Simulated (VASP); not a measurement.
Calculation: PBE GGA, VASP's PBE PAW potentials (set 64) (plane waves; VASP).

Input for VASP

INCAR:
```
ALGO  =  Normal
DIPOL  =  0.5 0.5 0.5
EDIFF  =  1E-6
ENCUT  =  450
GGA  =  PE
IDIPOL  =  3
ISMEAR  =  0
LASPH  =  .TRUE.
LCHARG  =  .FALSE.
LDIPOL  =  .TRUE.
LMAXMIX  =  4
LORBIT  =  11
LREAL  =  Auto
LVHAR  =  .TRUE.
LWAVE  =  .FALSE.
NELM  =  100
NELMIN  =  4
PREC  =  Normal
SIGMA  =  0.05
SYSTEM  =  PbF2(110) slab
```

**KPOINTS**
```
K-points
0
gamma
  5 4 1
0 0 0
```

### POSCAR
```
PbF2(110) slab
1.0
  4.2392295280   0.0000000000   0.0000000000
  0.0000000000   5.9951762925   0.0000000000
  0.0000000000   0.0000000000  27.8570236650
Pb F
6 12
Cart
  0.0000000000   0.0000000000   8.7498140834
  2.1196147640   2.9975881463  10.5638943997
  0.0000000000   0.0000000000  12.9601856303
  2.1196147640   2.9975881463  14.8968380347
  0.0000000000   0.0000000000  17.2931292653
  2.1196147640   2.9975881463  19.1072095816
  2.1196147640   1.4200957315   8.7347431690
  0.0000000000   1.4491382701  10.6340559715
  0.0000000000   4.5460380224  10.6340559715
  2.1196147640   4.5750805610   8.7347431690
  2.1196147640   1.4937894978  12.9006050615
  0.0000000000   1.5037986485  14.9564186035
  0.0000000000   4.4913776440  14.9564186035
  2.1196147640   4.5013867947  12.9006050615
  2.1196147640   1.5484498762  17.2229676935
  0.0000000000   1.5774924148  19.1222804960
  0.0000000000   4.4176838777  19.1222804960
  2.1196147640   4.4467264163  17.2229676935
```

POTCAR, in this order: Pb_d F (PBE.64 set). Program: vasp_std. Read from the step before: WAVECAR.

Output of the run:

### OUTCAR
```
 ion  position               nearest neighbor table
   1  0.000  0.000  0.314-   8 2.38   9 2.38   7 2.55  10 2.55   7 2.55  10 2.55   2 4.10   2 4.10
                             2 4.10   2 4.10
   2  0.500  0.500  0.379-   7 2.42  10 2.42   9 2.63   8 2.63   8 2.63   9 2.63  11 2.78  14 2.78
                             1 4.10   1 4.10   1 4.10   1 4.10
   3  0.000  0.000  0.465-  12 2.50  13 2.50  11 2.59  14 2.59  11 2.59  14 2.59   8 2.74   9 2.74
  LATTYP: Found a simple orthorhombic cell.
 ALAT       =     4.2392295280
 B/A-ratio  =     1.4142136567
 C/A-ratio  =     6.5712468459
 Subroutine PRICEL returns:
 Original cell was already a primitive cell.
 Subroutine GETGRP returns: Found  8 space group operations
The static configuration has the point symmetry C_2v.
 The point group associated with its full space group is D_2h.
The dynamic configuration has the point symmetry C_2v.
 Subroutine INISYM returns: Found  8 space group operations
 Subroutine IBZKPT returns following result:
 Found      9 irreducible k-points:

 Following reciprocal coordinates:
            Coordinates               Weight
  0.000000  0.000000  0.000000      1.000000
  0.200000  0.000000  0.000000      2.000000
  0.400000  0.000000  0.000000      2.000000
...
```

**OSZICAR**
```
       N       E                     dE             d eps       ncg     rms          rms(c)
DAV:   1    -0.854587419925E+02   -0.85459E+02   -0.13894E-05  2320   0.369E-02    0.379E-03
DAV:   2    -0.854587424267E+02   -0.43427E-06   -0.10214E-05  2192   0.199E-02    0.175E-03
DAV:   3    -0.854587423596E+02    0.67186E-07   -0.30443E-07  1288   0.507E-03    0.115E-03
DAV:   4    -0.854587422711E+02    0.88454E-07   -0.23743E-07  1328   0.656E-03
   1 F= -.85458742E+02 E0= -.85458742E+02  d E =-.142867E-11
```

File OUTCAR:
```
------------------------ aborting loop because EDIFF is reached ----------------------------------------
  FORCE on cell =-STRESS in cart. coord.  units (eV):
  Direction    XX          YY          ZZ          XY          YZ          ZX
  --------------------------------------------------------------------------------------
  Total       -4.7128506     -3.5829357     -3.7110004      0.0000000      0.0000000      0.0000000
  in kB      -10.6652405     -8.1082288     -8.3980409      0.0000000      0.0000000      0.0000000
  external PRESSURE =      -9.0571700 kB  Pullay stress =       0.0000000 kB
  volume of cell :      707.98
      direct lattice vectors                 reciprocal lattice vectors
     4.239229528  0.000000000  0.000000000     0.235891922  0.000000000  0.000000000
     0.000000000  5.995176293  0.000000000     0.000000000  0.166800766  0.000000000
     0.000000000  0.000000000 27.857023665     0.000000000  0.000000000  0.035897589
 POSITION                                       TOTAL-FORCE (eV/Angst)
 -----------------------------------------------------------------------------------
      0.00000      0.00000      8.74981        -0.000000      0.000000     -0.010131
      2.11961      2.99759     10.56389        -0.000000      0.000000      0.000513
      0.00000      0.00000     12.96019        -0.000000      0.000000      0.026189
      2.11961      2.99759     14.89684        -0.000000      0.000000     -0.026189
      0.00000      0.00000     17.29313        -0.000000      0.000000     -0.000513
      2.11961      2.99759     19.10721        -0.000000      0.000000      0.010131
      2.11961      1.42010      8.73474        -0.000000     -0.004845     -0.001620
      0.00000      1.44914     10.63406        -0.000000      0.004575      0.003459
      0.00000      4.54604     10.63406        -0.000000     -0.004575      0.003459
      2.11961      4.57508      8.73474         0.000000      0.004845     -0.001620
      2.11961      1.49379     12.90061        -0.000000     -0.001043      0.005756
      0.00000      1.50380     14.95642        -0.000000      0.001043     -0.005756
      0.00000      4.49138     14.95642        -0.000000     -0.001043     -0.005756
      2.11961      4.50139     12.90061        -0.000000      0.001043      0.005756
      2.11961      1.54845     17.22297        -0.000000     -0.004575     -0.003459
      0.00000      1.57749     19.12228        -0.000000      0.004845      0.001620
      0.00000      4.41768     19.12228        -0.000000     -0.004845      0.001620
      2.11961      4.44673     17.22297        -0.000000      0.004575     -0.003459
 -----------------------------------------------------------------------------------
    total drift:                                0.000000     -0.000000      0.000000
  FREE ENERGIE OF THE ION-ELECTRON SYSTEM (eV)
  ---------------------------------------------------
  free  energy   TOTEN  =       -85.4587422711 eV

  energy  without entropy=      -85.4587422711  energy(sigma->0) =      -85.45874227

 total charge

# of ion       s       p       d       tot
------------------------------------------
    1        1.505   0.331   9.866  11.701
    2        1.543   0.290   9.863  11.696
    3        1.547   0.279   9.862  11.688
    4        1.547   0.279   9.862  11.688
    5        1.543   0.290   9.863  11.696
    6        1.505   0.331   9.866  11.701
    7        1.755   4.323   0.000   6.077
    8        1.755   4.327   0.000   6.082
    9        1.755   4.327   0.000   6.082
   10        1.755   4.323   0.000   6.077
   11        1.754   4.324   0.000   6.078
   12        1.754   4.324   0.000   6.078
   13        1.754   4.324   0.000   6.078
   14        1.754   4.324   0.000   6.078
   15        1.755   4.327   0.000   6.082
   16        1.755   4.323   0.000   6.077
   17        1.755   4.323   0.000   6.077
   18        1.755   4.327   0.000   6.082
--------------------------------------------------
tot         30.248  53.690  59.182 143.120
```
(Selected blocks of OUTCAR.)

This is a static run: the ions and the cell were held fixed, and the electronic loop converged. The largest force left on an ion is 0.026 eV/Å.  At this cut-off the stress carries a Pulay error, which pulls relaxed volumes low.

The cell is a thin slab with vacuum, built from PbF2 (fluorite, the β form): (110) face.
